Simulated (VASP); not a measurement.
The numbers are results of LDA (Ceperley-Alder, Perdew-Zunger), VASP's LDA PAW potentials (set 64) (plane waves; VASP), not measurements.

VASP input:

INCAR:
```
SYSTEM = K2S
PREC = Accurate
ENCUT = 400
EDIFF = 1E-7
NELM = 100
ALGO = Normal
LREAL = .FALSE.
LASPH = .TRUE.
ISMEAR = 0
SIGMA = 0.05
LWAVE = .FALSE.
LCHARG = .FALSE.
IBRION = 6
NFREE = 2
POTIM = 0.015
NSW = 1
ISIF = 2
LPHON_DISPERSION = .TRUE.
```

File KPOINTS:
```
Automatic mesh
0
Gamma
2 2 2
0 0 0
```

POSCAR:
```
K2S
10.1895270
  0.0000000000   0.7071068013   0.7071068013
  0.7071068013   0.0000000000   0.7071068013
  0.7071068013   0.7071068013   0.0000000000
K S
16 8
Direct
  0.1250000000   0.1250000000   0.1250000000
  0.1250000000   0.1250000000   0.6250000000
  0.1250000000   0.6250000000   0.1250000000
  0.1250000000   0.6250000000   0.6250000000
  0.6250000000   0.1250000000   0.1250000000
  0.6250000000   0.1250000000   0.6250000000
  0.6250000000   0.6250000000   0.1250000000
  0.6250000000   0.6250000000   0.6250000000
  0.3750000000   0.3750000000   0.3750000000
  0.3750000000   0.3750000000   0.8750000000
  0.3750000000   0.8750000000   0.3750000000
  0.3750000000   0.8750000000   0.8750000000
  0.8750000000   0.3750000000   0.3750000000
  0.8750000000   0.3750000000   0.8750000000
  0.8750000000   0.8750000000   0.3750000000
  0.8750000000   0.8750000000   0.8750000000
  0.0000000000   0.0000000000   0.0000000000
  0.0000000000   0.0000000000   0.5000000000
  0.0000000000   0.5000000000   0.0000000000
  0.0000000000   0.5000000000   0.5000000000
  0.5000000000   0.0000000000   0.0000000000
  0.5000000000   0.0000000000   0.5000000000
  0.5000000000   0.5000000000   0.0000000000
  0.5000000000   0.5000000000   0.5000000000
```

### QPOINTS
```
k-points along high-symmetry lines
13
Line-mode
Cartesian
  0.000000   0.000000   0.000000 ! GAMMA
  0.000000   0.138791  -0.000000 ! X

  0.000000   0.138791  -0.000000 ! X
  0.034698   0.138791   0.034698 ! U

  0.104093   0.104093  -0.000000 ! K
  0.000000   0.000000   0.000000 ! GAMMA

  0.000000   0.000000   0.000000 ! GAMMA
  0.069395   0.069395   0.069395 ! L

  0.069395   0.069395   0.069395 ! L
  0.069395   0.138791  -0.000000 ! W

  0.069395   0.138791  -0.000000 ! W
  0.000000   0.138791  -0.000000 ! X
```

POTCAR, in this order: K_sv S (LDA.64 set). Program: vasp_std.

The run wrote:

**OUTCAR**
```
 ion  position               nearest neighbor table
   1  0.125  0.125  0.125-  18 3.12  19 3.12  21 3.12  17 3.12  14 3.60  15 3.60  10 3.60  11 3.60
                            12 3.60  13 3.60
   2  0.125  0.125  0.625-  17 3.12  20 3.12  22 3.12  18 3.12  14 3.60  16 3.60   9 3.60  11 3.60
                            12 3.60  13 3.60
   3  0.125  0.625  0.125-  17 3.12  20 3.12  23 3.12  19 3.12  15 3.60  16 3.60   9 3.60  10 3.60
                            12 3.60  13 3.60
   4  0.125  0.625  0.625-  18 3.12  19 3.12  24 3.12  20 3.12  15 3.60  16 3.60   9 3.60  10 3.60
                            11 3.60  14 3.60
   5  0.625  0.125  0.125-  17 3.12  22 3.12  23 3.12  21 3.12  15 3.60  16 3.60   9 3.60  10 3.60
                            11 3.60  14 3.60
   6  0.625  0.125  0.625-  18 3.12  21 3.12  24 3.12  22 3.12  15 3.60  16 3.60   9 3.60  10 3.60
                            12 3.60  13 3.60
   7  0.625  0.625  0.125-  19 3.12  21 3.12  24 3.12  23 3.12  14 3.60  16 3.60   9 3.60  11 3.60
                            12 3.60  13 3.60
   8  0.625  0.625  0.625-  20 3.12  22 3.12  23 3.12  24 3.12  14 3.60  15 3.60  10 3.60  11 3.60
                            12 3.60  13 3.60
   9  0.375  0.375  0.375-  20 3.12  22 3.12  23 3.12  24 3.12   6 3.60   7 3.60   2 3.60   3 3.60
                             4 3.60   5 3.60
  10  0.375  0.375  0.875-  19 3.12  21 3.12  24 3.12  23 3.12   6 3.60   8 3.60   1 3.60   3 3.60
                             4 3.60   5 3.60
  11  0.375  0.875  0.375-  18 3.12  21 3.12  24 3.12  22 3.12   7 3.60   8 3.60   1 3.60   2 3.60
                             4 3.60   5 3.60
  12  0.375  0.875  0.875-  17 3.12  22 3.12  23 3.12  21 3.12   7 3.60   8 3.60   1 3.60   2 3.60
                             3 3.60   6 3.60
  13  0.875  0.375  0.375-  18 3.12  19 3.12  24 3.12  20 3.12   7 3.60   8 3.60   1 3.60   2 3.60
                             3 3.60   6 3.60
  14  0.875  0.375  0.875-  17 3.12  20 3.12  23 3.12  19 3.12   7 3.60   8 3.60   1 3.60   2 3.60
                             4 3.60   5 3.60
  15  0.875  0.875  0.375-  17 3.12  20 3.12  22 3.12  18 3.12   6 3.60   8 3.60   1 3.60   3 3.60
                             4 3.60   5 3.60
  16  0.875  0.875  0.875-  18 3.12  19 3.12  21 3.12  17 3.12   6 3.60   7 3.60   2 3.60   3 3.60
                             4 3.60   5 3.60
  17  0.000  0.000  0.000-   2 3.12   3 3.12   5 3.12  12 3.12  14 3.12  15 3.12   1 3.12  16 3.12
  LATTYP: Found a face centered cubic cell.
 ALAT       =    14.4101676868
 Subroutine PRICEL returns following result:
  LATTYP: Found a face centered cubic cell.
 ALAT       =     7.2050838434
 Subroutine GETGRP returns: Found 48 space group operations
The static configuration has the point symmetry O_h .
The dynamic configuration has the point symmetry O_h .
 Subroutine INISYM returns: Found 48 space group operations
 Subroutine IBZKPT returns following result:
 Found      3 irreducible k-points:

 Following reciprocal coordinates:
            Coordinates               Weight
  0.000000  0.000000  0.000000      1.000000
  0.500000  0.000000  0.000000      4.000000
  0.500000  0.500000  0.000000      3.000000
 Subroutine IBZKPT_HF returns following result:
   k-points           NKPTS =      3   k-points in BZ     NKDIM =      3   number of bands    NBANDS=    115
   number of dos      NEDOS =    301   number of ions     NIONS =     24
   total plane-waves  NPLWV = 343000
   dimension x,y,z NGX =    70 NGY =   70 NGZ =   70
   dimension x,y,z NGXF=   140 NGYF=  140 NGZF=  140
   ions per type =              16   8
   PREC   = accura    normal or accurate (medium, high low for compatibility)
   ISTART =      0    job   : 0-new  1-cont  2-samecut
   ICHARG =      2    charge: 1-file 2-atom 10-const
   ISPIN  =      1    spin polarized calculation?
   LNONCOLLINEAR =      F non collinear calculations
   LSORBIT =      F    spin-orbit coupling
   INIWAV =      1    electr: 0-lowe 1-rand  2-diag
   ENCUT  =  400.0 eV  29.40 Ry    5.42 a.u.  16.62 16.62 16.62*2*pi/ulx,y,z
   NELM   =    100;   NELMIN=  2; NELMDL= -5     # of ELM steps
   EDIFF  = 0.1E-06   stopping-criterion for ELM
   LREAL  =      F    real-space projection
   NLSPLINE    = F    spline interpolate recip. space projectors
   LMAXMIX     =    2 max onsite mixed and CHGCAR
   VOSKOWN=      0    Vosko Wilk Nusair interpolation
   EDIFFG = 0.1E-05   stopping-criterion for IOM
   NSW    =    325    number of steps for IOM
   NBLOCK =      1;   KBLOCK =    325    inner block; outer block
...
```

File OSZICAR:
```
       N       E                     dE             d eps       ncg     rms          rms(c)
DAV:   1     0.142100404386E+04    0.14210E+04   -0.76143E+04   690   0.122E+03
DAV:   2     0.337872333025E+02   -0.13872E+04   -0.13520E+04   891   0.402E+02
DAV:   3    -0.882725453790E+02   -0.12206E+03   -0.12163E+03   900   0.914E+01
DAV:   4    -0.940097531602E+02   -0.57372E+01   -0.57243E+01  1116   0.228E+01
DAV:   5    -0.943800204598E+02   -0.37027E+00   -0.37018E+00  1028   0.354E+00    0.170E+01
DAV:   6    -0.840107781190E+02    0.10369E+02   -0.24386E+01   803   0.102E+01    0.140E+01
DAV:   7    -0.833660154332E+02    0.64476E+00   -0.80649E+00   932   0.460E+00    0.133E+01
DAV:   8    -0.832974992611E+02    0.68516E-01   -0.12607E+00   806   0.211E+00    0.541E+00
DAV:   9    -0.832450991231E+02    0.52400E-01   -0.28238E-01   828   0.915E-01    0.182E+00
DAV:  10    -0.832465096314E+02   -0.14105E-02   -0.50948E-02  1001   0.480E-01    0.652E-01
DAV:  11    -0.832568586767E+02   -0.10349E-01   -0.35359E-02   852   0.333E-01    0.657E-01
DAV:  12    -0.832527256852E+02    0.41330E-02   -0.22685E-02   769   0.257E-01    0.914E-02
DAV:  13    -0.832528994796E+02   -0.17379E-03   -0.96785E-04  1020   0.717E-02    0.583E-02
DAV:  14    -0.832529106718E+02   -0.11192E-04   -0.21140E-04   873   0.217E-02    0.475E-02
DAV:  15    -0.832529168426E+02   -0.61708E-05   -0.32130E-05   988   0.954E-03    0.177E-02
DAV:  16    -0.832529128903E+02    0.39523E-05   -0.13512E-05   796   0.732E-03    0.468E-03
DAV:  17    -0.832529126968E+02    0.19353E-06   -0.35529E-06   812   0.316E-03    0.559E-03
DAV:  18    -0.832529127083E+02   -0.11563E-07   -0.29588E-07   564   0.128E-03
   1 F= -.83252913E+02 E0= -.83252913E+02  d E =-.102976E-16
 Found     2 degrees of freedom:
       N       E                     dE             d eps       ncg     rms          rms(c)
DAV:   1    -0.832516659569E+02    0.12467E-02   -0.57036E-01  1278   0.192E+00    0.115E-01
DAV:   2    -0.832526252627E+02   -0.95931E-03   -0.10625E-02  1310   0.283E-01    0.566E-02
DAV:   3    -0.832526673928E+02   -0.42130E-04   -0.63321E-04  1868   0.430E-02    0.402E-02
DAV:   4    -0.832526636612E+02    0.37316E-05   -0.11669E-05  1476   0.122E-02    0.223E-02
DAV:   5    -0.832526627468E+02    0.91443E-06   -0.88077E-06  1364   0.104E-02    0.541E-03
DAV:   6    -0.832526629336E+02   -0.18677E-06   -0.33101E-06  1788   0.485E-03    0.328E-03
DAV:   7    -0.832526628847E+02    0.48853E-07   -0.14954E-07   924   0.150E-03
   2 F= -.83252663E+02 E0= -.83252663E+02  d E =-.763200E-17
       N       E                     dE             d eps       ncg     rms          rms(c)
DAV:   1    -0.832492673670E+02    0.33956E-02   -0.18545E+00  1242   0.306E+00    0.211E-01
DAV:   2    -0.832525312427E+02   -0.32639E-02   -0.35887E-02  1286   0.512E-01    0.104E-01
DAV:   3    -0.832526745540E+02   -0.14331E-03   -0.20289E-03  1868   0.782E-02    0.739E-02
DAV:   4    -0.832526640038E+02    0.10550E-04   -0.41697E-05  1468   0.249E-02    0.384E-02
DAV:   5    -0.832526626415E+02    0.13623E-05   -0.24781E-05  1308   0.181E-02    0.106E-02
DAV:   6    -0.832526630367E+02   -0.39523E-06   -0.10562E-05  1804   0.971E-03    0.530E-03
DAV:   7    -0.832526629440E+02    0.92770E-07   -0.59702E-07  1332   0.266E-03
   3 F= -.83252663E+02 E0= -.83252663E+02  d E =-.968458E-17
       N       E                     dE             d eps       ncg     rms          rms(c)
DAV:   1    -0.832506919982E+02    0.19710E-02   -0.82296E-01   996   0.205E+00    0.302E-01
DAV:   2    -0.832526170920E+02   -0.19251E-02   -0.21431E-02  1018   0.401E-01    0.128E-01
DAV:   3    -0.832526021492E+02    0.14943E-04   -0.83685E-04  1432   0.720E-02    0.818E-02
DAV:   4    -0.832525514423E+02    0.50707E-04   -0.13521E-04  1248   0.375E-02    0.463E-02
DAV:   5    -0.832525466154E+02    0.48268E-05   -0.44871E-05  1152   0.217E-02    0.112E-02
DAV:   6    -0.832525456522E+02    0.96326E-06   -0.67646E-06  1432   0.816E-03    0.451E-03
DAV:   7    -0.832525454137E+02    0.23845E-06   -0.76935E-07  1128   0.287E-03    0.219E-03
DAV:   8    -0.832525453493E+02    0.64450E-07   -0.40293E-07   816   0.240E-03
   4 F= -.83252545E+02 E0= -.83252545E+02  d E =-.137149E-16
       N       E                     dE             d eps       ncg     rms          rms(c)
DAV:   1    -0.832505350311E+02    0.20104E-02   -0.96461E-01   926   0.114E+00    0.538E-01
DAV:   2    -0.832529112073E+02   -0.23762E-02   -0.29870E-02  1037   0.306E-01    0.235E-01
DAV:   3    -0.832527204067E+02    0.19080E-03   -0.12483E-03  1488   0.904E-02    0.131E-01
DAV:   4    -0.832525683533E+02    0.15205E-03   -0.32625E-04  1360   0.596E-02    0.824E-02
DAV:   5    -0.832525466381E+02    0.21715E-04   -0.13062E-04  1344   0.395E-02    0.224E-02
DAV:   6    -0.832525451904E+02    0.14477E-05   -0.18941E-05  1208   0.153E-02    0.774E-03
DAV:   7    -0.832525453357E+02   -0.14523E-06   -0.24383E-06  1144   0.476E-03    0.412E-03
DAV:   8    -0.832525453274E+02    0.82982E-08   -0.85132E-07   864   0.359E-03
   5 F= -.83252545E+02 E0= -.83252545E+02  d E =-.835825E-17
```

### OUTCAR
```
------------------------ aborting loop because EDIFF is reached ----------------------------------------
  FORCE on cell =-STRESS in cart. coord.  units (eV):
  Direction    XX          YY          ZZ          XY          YZ          ZX
  --------------------------------------------------------------------------------------
  Total       -0.2485559     -0.2472633     -0.2472633      0.0000000     -0.0000000      0.0000000
  in kB       -0.5323380     -0.5295696     -0.5295696      0.0000000     -0.0000000      0.0000000
  external PRESSURE =      -0.5304924 kB  Pullay stress =       0.0000000 kB
  volume of cell :      748.08
      direct lattice vectors                 reciprocal lattice vectors
     0.000000000  7.205083843  7.205083843    -0.069395445  0.069395445  0.069395445
     7.205083843  0.000000000  7.205083843     0.069395445 -0.069395445  0.069395445
     7.205083843  7.205083843  0.000000000     0.069395445  0.069395445 -0.069395445
 POSITION                                       TOTAL-FORCE (eV/Angst)
 -----------------------------------------------------------------------------------
      1.80127      1.80127      1.80127        -0.005628     -0.003008     -0.003008
      5.40381      5.40381      1.80127        -0.005784     -0.003221      0.003221
      5.40381      1.80127      5.40381        -0.005784      0.003221     -0.003221
      9.00635      5.40381      5.40381         0.000571      0.000474      0.000474
      1.80127      5.40381      5.40381        -0.005628      0.003008      0.003008
      5.40381      9.00635      5.40381         0.000564      0.000473     -0.000473
      5.40381      5.40381      9.00635         0.000564     -0.000473      0.000473
      9.00635      9.00635      9.00635         0.000571     -0.000474     -0.000474
      5.40381      5.40381      5.40381         0.000564     -0.000473     -0.000473
      9.00635      9.00635      5.40381         0.000571     -0.000474      0.000474
      9.00635      5.40381      9.00635         0.000571      0.000474     -0.000474
     12.60890      9.00635      9.00635        -0.005784      0.003221      0.003221
      5.40381      9.00635      9.00635         0.000564      0.000473      0.000473
      9.00635     12.60890      9.00635        -0.005628      0.003008     -0.003008
      9.00635      9.00635     12.60890        -0.005628     -0.003008      0.003008
     12.60890     12.60890     12.60890        -0.005784     -0.003221     -0.003221
     -0.01500      0.00000      0.00000         0.048800      0.000000     -0.000000
      3.60254      3.60254      0.00000        -0.003286     -0.004451     -0.000000
      3.60254      0.00000      3.60254        -0.003286      0.000000     -0.004451
      7.20508      3.60254      3.60254         0.002930      0.000000     -0.000000
      0.00000      3.60254      3.60254         0.002930      0.000000     -0.000000
      3.60254      7.20508      3.60254        -0.003286      0.000000      0.004451
      3.60254      3.60254      7.20508        -0.003286      0.004451     -0.000000
      7.20508      7.20508      7.20508        -0.000410      0.000000     -0.000000
 -----------------------------------------------------------------------------------
    total drift:                               -0.000660     -0.000001     -0.000001
  FREE ENERGIE OF THE ION-ELECTRON SYSTEM (eV)
  ---------------------------------------------------
  free  energy   TOTEN  =       -83.2525453274 eV

  energy  without entropy=      -83.2525453274  energy(sigma->0) =      -83.25254533
```
(Selected blocks of OUTCAR.)

The cell is a supercell, built from K2S (antifluorite).
